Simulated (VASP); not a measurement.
# ScZnNi (ScZnNi in the AlB2 type) (P-6m2) in VASP: further runs, part 2 of 2

VASP 6.6.1.

### 3 Single point, LDA

This run uses another cell than the first one, of 14.45 Å³/atom.

Input file INCAR:

```
SYSTEM = ScZnNi
ALGO = Normal
EDIFF = 1E-7
ENCUT = 520
GGA = CA
ISIF = 2
ISMEAR = 0
LASPH = .TRUE.
LCHARG = .FALSE.
LREAL = .FALSE.
LWAVE = .FALSE.
NBANDS = 24
NELM = 80
PREC = Accurate
SIGMA = 0.1
```

Input file KPOINTS:

```
k-points
0
G
  9 9 8
  0 0 0
```

Input file POSCAR:

```
ScZnNi
1.0
    4.1343769157      0.0000031167      0.0000000000
   -2.0671911570      3.5804738794      0.0000000000
    0.0000000000      0.0000000000      2.9276627070
Sc Zn Ni
1 1 1
Direct
    0.0000000000      0.0000000000      0.0000000000
    0.3333333333      0.6666666667      0.5000000000
    0.6666666667      0.3333333333      0.5000000000
```

Potentials or basis: VASP PAW LDA potentials, release 64 (Sc_sv, Zn, Ni).

Launch:

```console
> cat potpaw_LDA.64/Sc_sv/POTCAR potpaw_LDA.64/Zn/POTCAR potpaw_LDA.64/Ni/POTCAR > POTCAR
> mpirun -np 1 vasp_std > vasp.out
```

OUTCAR:

```text
SYSTEM = ScZnNi
   EDIFF = 1E-7
   ENCUT = 520
   GGA = CA
   ISIF = 2
   ISMEAR = 0
   LASPH = .TRUE.
   LREAL = .FALSE.
   NELM = 80
   PREC = Accurate

 ion  position               nearest neighbor table
   1  0.000  0.000  0.000-   2 2.80   3 2.80   2 2.80   3 2.80   2 2.80   2 2.80   3 2.80   3 2.80
                             3 2.80   3 2.80   2 2.80   2 2.80
   2  0.333  0.667  0.500-   3 2.39   3 2.39   3 2.39   1 2.80   1 2.80   1 2.80   1 2.80   1 2.80
                             1 2.80
   3  0.667  0.333  0.500-   2 2.39   2 2.39   2 2.39   1 2.80   1 2.80   1 2.80   1 2.80   1 2.80
                             1 2.80

  LATTYP: Found a hexagonal cell.
 ALAT       =     4.1343769157
 C/A-ratio  =     0.7081267061

  Lattice vectors:

 A1 = (   4.1343769157,   0.0000031167,   0.0000000000)
 A2 = (  -2.0671911570,   3.5804738794,   0.0000000000)
 A3 = (   0.0000000000,   0.0000000000,   2.9276627070)

Analysis of symmetry for initial positions (statically):
=====================================================================
 Subroutine PRICEL returns:
 Original cell was already a primitive cell.

 Routine SETGRP: Setting up the symmetry group for a
 hexagonal supercell.

 Subroutine GETGRP returns: Found 12 space group operations
 (whereof 12 operations were pure point group operations)
 out of a pool of 24 trial point group operations.

The static configuration has the point symmetry D_3h.

Analysis of symmetry for dynamics (positions and initial velocities):
=====================================================================
 Subroutine PRICEL returns:
 Original cell was already a primitive cell.

 Routine SETGRP: Setting up the symmetry group for a
 hexagonal supercell.

 Subroutine GETGRP returns: Found 12 space group operations
 (whereof 12 operations were pure point group operations)
 out of a pool of 24 trial point group operations.

The dynamic configuration has the point symmetry D_3h.

 Subroutine INISYM returns: Found 12 space group operations
 (whereof 12 operations are pure point group operations),
 and found     1 'primitive' translations

----------------------------------------------------------------------------------------

                                     Primitive cell

  volume of cell :      43.3383

  direct lattice vectors                    reciprocal lattice vectors
     4.134376916  0.000003117  0.000000000     0.241874310  0.139646441  0.000000000
    -2.067191157  3.580473879  0.000000000    -0.000000211  0.279292518  0.000000000
     0.000000000  0.000000000  2.927662707     0.000000000  0.000000000  0.341569402

  length of vectors
     4.134376916  4.134376916  2.927662707     0.279292518  0.279292518  0.341569402

  position of ions in fractional coordinates (direct lattice)
     0.000000000  0.000000000  0.000000000
     0.333333333  0.666666667  0.500000000
     0.666666667  0.333333333  0.500000000

  ion indices of the primitive-cell ions
   primitive index   ion index
                 1           1
                 2           2
                 3           3

----------------------------------------------------------------------------------------

 KPOINTS: k-points

Automatic generation of k-mesh.
 Grid dimensions read from file:
 generate k-points for:    9    9    8

 Generating k-lattice:

  Cartesian coordinates                     Fractional coordinates (reciprocal lattice)
     0.026874923  0.015516271  0.000000000     0.111111111  0.000000000  0.000000000
    -0.000000023  0.031032502  0.000000000     0.000000000  0.111111111  0.000000000
     0.000000000  0.000000000  0.042696175     0.000000000  0.000000000  0.125000000

  Length of vectors
     0.031032502  0.031032502  0.042696175

  Shift w.r.t. Gamma in fractional coordinates (k-lattice)
     0.000000000  0.000000000  0.000000000

 Subroutine IBZKPT returns following result:
 ===========================================

 Found     60 irreducible k-points:

 Following reciprocal coordinates:
            Coordinates               Weight
  0.000000  0.000000  0.000000      1.000000
  0.111111 -0.000000  0.000000      6.000000
  0.222222  0.000000  0.000000      6.000000
  0.333333 -0.000000  0.000000      6.000000
  0.444444  0.000000  0.000000      6.000000
  0.111111  0.111111  0.000000      6.000000
[... 16 lines left out ...]
  0.333333  0.222222  0.125000     24.000000
  0.333333  0.333333  0.125000      4.000000
 [... further k-points ...]
   k-points           NKPTS =     60   k-points in BZ     NKDIM =     60   number of bands    NBANDS=     24
   number of dos      NEDOS =    301   number of ions     NIONS =      3
   total plane-waves  NPLWV =  24576
   dimension x,y,z NGX =    32 NGY =   32 NGZ =   24
   dimension x,y,z NGXF=    64 NGYF=   64 NGZF=   48
   ions per type =               1   1   1
   NGX,Y,Z   is equivalent  to a cutoff of  12.87, 12.87, 13.63 a.u.
   NGXF,Y,Z  is equivalent  to a cutoff of  25.73, 25.73, 27.26 a.u.
 SYSTEM =  ScZnNi
   PREC   = accura    normal or accurate (medium, high low for compatibility)
   ISTART =      0    job   : 0-new  1-cont  2-samecut
   ICHARG =      2    charge: 1-file 2-atom 10-const
   ISPIN  =      1    spin polarized calculation?
   LNONCOLLINEAR =      F non collinear calculations
   LSORBIT =      F    spin-orbit coupling
   LASPH  =      T    aspherical Exc in radial PAW
   ENCUT  =  520.0 eV  38.22 Ry    6.18 a.u.   7.69  7.69  5.44*2*pi/ulx,y,z
   NELM   =     80;   NELMIN=  2; NELMDL= -5     # of ELM steps
   EDIFF  = 0.1E-06   stopping-criterion for ELM
   LREAL  =      F    real-space projection
   EDIFFG = 0.1E-05   stopping-criterion for IOM
   NSW    =      0    number of steps for IOM
   IBRION =     -1    ionic relax: 0-MD 1-quasi-New 2-CG
   NFREE  =      0    steps in history (QN), initial steepest desc. (CG)
   ISIF   =      2    stress and relaxation
   ISYM   =      2    0-nonsym 1-usesym 2-fastsym
   POTIM  = 0.5000    time-step for ionic-motion
   TEBEG  =    0.0;   TEEND  =   0.0 temperature during run
   PSTRESS=    0.0 pullay stress
   NELECT =      33.0000    total number of electrons
   NUPDOWN=      -1.0000    fix difference up-down
   EMIN   =  10.00;   EMAX   =-10.00  energy-range for DOS
   EFERMI =   0.00;   METHOD = LEGACY
   ISMEAR =     0;   SIGMA  =   0.10  broadening in eV -4-tet -1-fermi 0-gaus
   EFERMI_NEDOS =   21; number of points for ismear=-14 and -15
   IALGO  =     38    algorithm
   IMIX   =      4    mixing-type and parameters
     AMIX     =   0.40;   BMIX     =  1.00
     AMIX_MAG =   1.60;   BMIX_MAG =  1.00
  volume/ion in A,a.u.               =      14.45        97.49
  Fermi-wavevector in a.u.,A,eV,Ry     =   1.494935  2.825017 30.406703  2.234830
  Thomas-Fermi vector in A             =   2.607144
   LORBIT       =      0    0 simple, 1 ext, 2 COOP (PROOUT), +10 PAW based schemes
   GGA     = CA    functional components
   LHFCALC =     F    Hartree Fock is set to
   AEXX    =    0.0000 exact exchange contribution
   IVDW    =     0    specifies the selected vdW correction
   LEPSILON=     F    determine dielectric tensor
   LRPA    =     F    only Hartree local field effects (RPA)
 non-spin polarized calculation
 Gauss-broadening in eV      SIGMA  =   0.10
  energy-cutoff  :      520.00
  volume of cell :       43.34
 maximum number of plane-waves:      1195
 NGX is ok and might be reduce to    32
   NGX = 15   NGY = 15   NGZ = 11

 number of electron      33.0000001 magnetization

 Free energy of the ion-electron system (eV)
  ---------------------------------------------------
  ext. energy  EPLUGINS =         0.00000000
  ---------------------------------------------------
  free energy    TOTEN  =       -16.34694565 eV

  energy without entropy =      -16.33580135  energy(sigma->0) =      -16.34137350

 E-fermi :   5.4572     XC(G=0): -12.2520

 val. band max:        5.4247873238   @ k =   0.1111   0.1111   0.2500
 cond. band min:       5.4578562840   @ k =   0.3333  -0.0000   0.3750
 fundamental gap:      0.0330689602
 Fermi energy:         5.4571967319

 k-point     1 :       0.0000    0.0000    0.0000
  band No.  band energies     occupation
      1     -43.0938      2.00000
      2     -22.0830      2.00000
      3     -22.0830      2.00000
      4     -21.8228      2.00000
      5      -2.9389      2.00000
      6      -2.1522      2.00000
[... 637 lines left out ...]
     23      15.4345      0.00000
     24      16.5873      0.00000

 [... further k-points ...]

------------------------ aborting loop because EDIFF is reached ----------------------------------------

  FORCE on cell =-STRESS in cart. coord.  units (eV):
  Direction    XX          YY          ZZ          XY          YZ          ZX
  --------------------------------------------------------------------------------------
  -------------------------------------------------------------------------------------
  Total        0.1839199      0.1839199      0.1354678     -0.0000000      0.0000000     -0.0000000
  in kB        6.7993514      6.7993514      5.0081229     -0.0000000      0.0000000     -0.0000000
  external PRESSURE =       6.2022752 kB  Pullay stress =       0.0000000 kB

 VOLUME and BASIS-vectors are now :
 -----------------------------------------------------------------------------
  energy-cutoff  :      520.00
  volume of cell :       43.34
      direct lattice vectors                 reciprocal lattice vectors
     4.134376916  0.000003117  0.000000000     0.241874310  0.139646441  0.000000000
    -2.067191157  3.580473879  0.000000000    -0.000000211  0.279292518  0.000000000
     0.000000000  0.000000000  2.927662707     0.000000000  0.000000000  0.341569402

 POSITION                                       TOTAL-FORCE (eV/Angst)
 -----------------------------------------------------------------------------------
      0.00000      0.00000      0.00000        -0.000000     -0.000000      0.000000
     -0.00000      2.38698      1.46383         0.000000     -0.000000      0.000000
      2.06719      1.19349      1.46383        -0.000000      0.000000      0.000000
 -----------------------------------------------------------------------------------
    total drift:                                0.000000     -0.000000      0.000000

  FREE ENERGIE OF THE ION-ELECTRON SYSTEM (eV)
  ---------------------------------------------------
  free  energy   TOTEN  =       -16.3469456514 eV

  energy  without entropy=      -16.3358013538  energy(sigma->0) =      -16.34137350
```

Run time: 41 s. Hardware: 1 thread of Intel Xeon Platinum 8488C (Sapphire Rapids), shared host; peak memory 0.2 GiB.

What came out:

```yaml
Free_energy: -16.3469 eV
Pressure: 0.6 GPa
Band_gap_on_the_k_mesh: zero (an odd number of electrons rules out a gap without spin polarisation)
```

Levels at points of the mesh, in eV from the Fermi level:
| k point | band 15 | band 16 | band 17 | band 18 | band 19 | band 20 |
| --- | --- | --- | --- | --- | --- | --- |
| (0.00, 0.00, 0.00) | -1.30 | -0.11 | -0.11 | 0.36 | 3.55 | 3.55 |
| (0.00, 0.00, 0.50) | -2.14 | -0.27 | 1.58 | 1.58 | 2.67 | 2.67 |

Spin polarisation is off, so any magnetic state and its effect on volume and gap are missing.

### 4 Relaxation of cell and atoms, LDA

Input file INCAR:

```
SYSTEM = ScZnNi
PREC = Accurate ; ENCUT = 600
EDIFF = 1E-6 ; ISMEAR = 0
SIGMA = 0.1 ; LREAL = .FALSE.
LASPH = .TRUE. ; NELM = 60
ALGO = Normal ; ISIF = 3
LWAVE = .FALSE. ; LCHARG = .FALSE.
IBRION = 2 ; NSW = 100
EDIFFG = -0.005
```

Input file KPOINTS:

```
Automatic mesh
0
G
  9 9 8
  0 0 0
```

Input file POSCAR:

```
ScZnNi
1.0
    3.8293100000      0.0000000000      0.0000000000
   -1.9146600000      3.3162800000      0.0000000000
    0.0000000000      0.0000000000      4.0207800000
Sc Zn Ni
1 1 1
Direct
    0.0000000000      0.0000000000      0.0000000000
    0.3333333300      0.6666666700      0.5000000000
    0.6666666700      0.3333333300      0.5000000000
```

Potentials or basis: VASP PAW LDA potentials, release 64 (Sc_sv, Zn, Ni).

Launch:

```console
> cat potpaw_LDA.64/Sc_sv/POTCAR potpaw_LDA.64/Zn/POTCAR potpaw_LDA.64/Ni/POTCAR > POTCAR
> mpirun -np 1 vasp_std > vasp.out
```

OUTCAR:

```text
SYSTEM = ScZnNi
   PREC = Accurate
   ENCUT = 600
   EDIFF = 1E-6
   ISMEAR = 0
   LREAL = .FALSE.
   LASPH = .TRUE.
   NELM = 60
   ISIF = 3
   IBRION = 2
   NSW = 100
   EDIFFG = -0.005

 ion  position               nearest neighbor table
   1  0.000  0.000  0.000-   3 2.99   3 2.99   2 2.99   2 2.99   3 2.99   3 2.99   2 2.99   2 2.99
                             2 2.99   3 2.99   2 2.99   3 2.99
   2  0.333  0.667  0.500-   3 2.21   3 2.21   3 2.21   1 2.99   1 2.99   1 2.99   1 2.99   1 2.99
                             1 2.99
   3  0.667  0.333  0.500-   2 2.21   2 2.21   2 2.21   1 2.99   1 2.99   1 2.99   1 2.99   1 2.99
                             1 2.99

  LATTYP: Found a hexagonal cell.
 ALAT       =     3.8293100000
 C/A-ratio  =     1.0500011751

  Lattice vectors:

 A1 = (   3.8293100000,   0.0000000000,   0.0000000000)
 A2 = (  -1.9146600000,   3.3162800000,   0.0000000000)
 A3 = (   0.0000000000,   0.0000000000,   4.0207800000)

Analysis of symmetry for initial positions (statically):
=====================================================================
 Subroutine PRICEL returns:
 Original cell was already a primitive cell.

 Routine SETGRP: Setting up the symmetry group for a
 hexagonal supercell.

 Subroutine GETGRP returns: Found 12 space group operations
[... 276 lines left out ...]
  energy  without entropy=      -16.1340870395  energy(sigma->0) =      -16.13898768

[... ionic steps 4 to 20 ...]

--------------------------------------- Ionic step       21  -------------------------------------------

 number of electron      33.0000005 magnetization

------------------------ aborting loop because EDIFF is reached ----------------------------------------
[... 69 lines left out ...]
--------------------------------------- Ionic step       23  -------------------------------------------

 number of electron      33.0000005 magnetization

 Free energy of the ion-electron system (eV)
  ---------------------------------------------------
  ext. energy  EPLUGINS =         0.00000000
  ---------------------------------------------------
  free energy    TOTEN  =       -16.34744966 eV

  energy without entropy =      -16.33582638  energy(sigma->0) =      -16.34163802

 E-fermi :   5.4109     XC(G=0): -12.2226

 val. band max:        5.3811567011   @ k =   0.1111   0.1111   0.2500
 cond. band min:       5.4167888740   @ k =   0.3333   0.0000   0.3750
 fundamental gap:      0.0356321729
 Fermi energy:         5.4108882293

 k-point     1 :       0.0000    0.0000    0.0000
  band No.  band energies     occupation
      1     -43.1584      2.00000
      2     -22.1472      2.00000
      3     -22.1472      2.00000
      4     -21.8927      2.00000
      5      -2.9601      2.00000
      6      -2.1824      2.00000
[... 541 lines left out ...]
     19       7.5382      0.00000
     20       7.7426      0.00000

 [... further k-points ...]

------------------------ aborting loop because EDIFF is reached ----------------------------------------

  FORCE on cell =-STRESS in cart. coord.  units (eV):
  Direction    XX          YY          ZZ          XY          YZ          ZX
  --------------------------------------------------------------------------------------
  -------------------------------------------------------------------------------------
  Total        0.0096300      0.0096300     -0.0119451     -0.0000000      0.0000000     -0.0000000
  in kB        0.3540686      0.3540686     -0.4391865     -0.0000006      0.0000000     -0.0000000
  external PRESSURE =       0.0896502 kB  Pullay stress =       0.0000000 kB
[... 18 lines left out ...]
  FREE ENERGIE OF THE ION-ELECTRON SYSTEM (eV)
  ---------------------------------------------------
  free  energy   TOTEN  =       -16.3474496637 eV

  energy  without entropy=      -16.3358263846  energy(sigma->0) =      -16.34163802

 reached required accuracy - stopping structural energy minimisation
```

CONTCAR:

```text
ScZnNi
   1.00000000000000
     4.1380833049485100   -0.0000004839590137   -0.0000000000000000
    -2.0690474747660317    3.5836858328856258    0.0000000000000000
     0.0000000000000000    0.0000000000000000    2.9384726857567216
  Sc              Zn              Ni
     1     1     1
Direct
     0.0000000000000000    0.0000000000000000    0.0000000000000000
     0.3333333300000021    0.6666666699999979    0.5000000000000000
     0.6666666699999979    0.3333333300000021    0.5000000000000000

  0.00000000E+00  0.00000000E+00  0.00000000E+00
  0.00000000E+00  0.00000000E+00  0.00000000E+00
  0.00000000E+00  0.00000000E+00  0.00000000E+00
```

It took 11 min on 1 thread of Intel Xeon Platinum 8488C (Sapphire Rapids), shared host; peak memory 0.25 GiB.

What came out:

| Property | Result |
| --- | --- |
| Free energy | -16.3474 eV |
| Relaxed volume | 14.53 Å³/atom |
| Relaxed cell | a = 4.138 Å, b = 4.138 Å, c = 2.938 Å, α = 90.00°, β = 90.00°, γ = 120.00° |
| Space group after relaxing (to 0.1 Å) | P-6m2 (No. 187) |
| Energy gained by relaxing | 247.5 meV/atom |
| Ionic steps | 23 |
| Pressure after relaxing | 0.0 GPa |
| Band gap on the k mesh | zero (an odd number of electrons rules out a gap without spin polarisation) |

Stress tensor (GPa, compression positive):
```
 0.04  0.00  0.00
 0.00  0.04  0.00
 0.00  0.00 -0.04
```

The path:
| step | energy change (eV) | largest force (eV/Å) | pressure (GPa) | volume (Å³) |
| --- | --- | --- | --- | --- |
| 1 | 0.0000 | 0.0000 | -4.03 | 51.06 |
| 2 | -0.3488 | 0.0000 | -0.69 | 47.84 |
| 3 | -0.5389 | 0.0000 | 3.86 | 45.06 |
| 4 | -0.4769 | 0.0000 | 18.78 | 39.25 |
| 5 | -0.6011 | 0.0000 | 9.53 | 42.37 |
| 6 | -0.7349 | 0.0000 | 1.11 | 43.94 |
| 7 | -0.7387 | 0.0000 | -0.76 | 44.30 |
| 8 | -0.7387 | 0.0000 | -0.58 | 44.27 |
| 9 | -0.7395 | 0.0000 | -0.23 | 44.11 |
| 10 | -0.7411 | 0.0000 | 0.36 | 43.68 |
| 11 | -0.7379 | 0.0000 | 1.84 | 42.81 |
| 12 | -0.7414 | 0.0000 | 0.60 | 43.52 |
| 13 | -0.7414 | 0.0000 | 0.95 | 43.34 |
| 14 | -0.7414 | 0.0000 | 0.91 | 43.41 |
| 15 | -0.7417 | 0.0000 | 0.73 | 43.39 |
| 16 | -0.7420 | 0.0000 | 0.69 | 43.31 |
| 17 | -0.7420 | 0.0000 | 0.70 | 43.33 |
| 18 | -0.7422 | 0.0000 | 0.53 | 43.39 |
| 19 | -0.7425 | 0.0000 | 0.08 | 43.57 |
| 20 | -0.7425 | 0.0000 | -0.01 | 43.59 |
| 21 | -0.7425 | 0.0000 | 0.03 | 43.58 |
| 22 | -0.7425 | 0.0000 | 0.04 | 43.58 |
| 23 | -0.7425 | 0.0000 | 0.01 | 43.58 |

Final structure:
```yaml
crystal:
  lattice:
    - [4.13808, 0.00000, 0.00000]
    - [-2.06905, 3.58369, 0.00000]
    - [0.00000, 0.00000, 2.93847]
  atoms:
    - { symbol: Sc, position: [0.00000, 0.00000, 0.00000] }
    - { symbol: Zn, position: [0.33333, 0.66667, 0.50000] }
    - { symbol: Ni, position: [0.66667, 0.33333, 0.50000] }
```

Caveat: a cell axis changed by over 15 % at a fixed basis, so the end point is rough. Spin polarisation is off, so any magnetic state and its effect on volume and gap are missing.

### 5 Summary

```tsv
task	cell	k mesh	cutoff (eV)	gap on the mesh (eV)	pressure (GPa)
single point	a = 3.829, b = 3.829, c = 4.021 Å, angles 90.0, 90.0, 120.0°, 3 atoms	6 × 6 × 4	520	none	-3.9
single point	a = 4.134, b = 4.134, c = 2.928 Å, angles 90.0, 90.0, 120.0°, 3 atoms	9 × 9 × 8	520	none	0.6
relaxation of cell and atoms	relaxed from a = 3.829, b = 3.829, c = 4.021 Å, angles 90.0, 90.0, 120.0°, 3 atoms	9 × 9 × 8	600	none	0.0
```

Alike in all rows: level LDA; potentials or basis VASP PAW LDA potentials, release 64 (Sc_sv, Zn, Ni); no spin polarisation; smearing gaussian 0.1 eV.

Caveats: some runs use coarse meshes; a cell axis changed by over 15 % at a fixed basis, so the end point is rough (at least some runs).

Absolute energies hang on the potentials; compare differences alone.
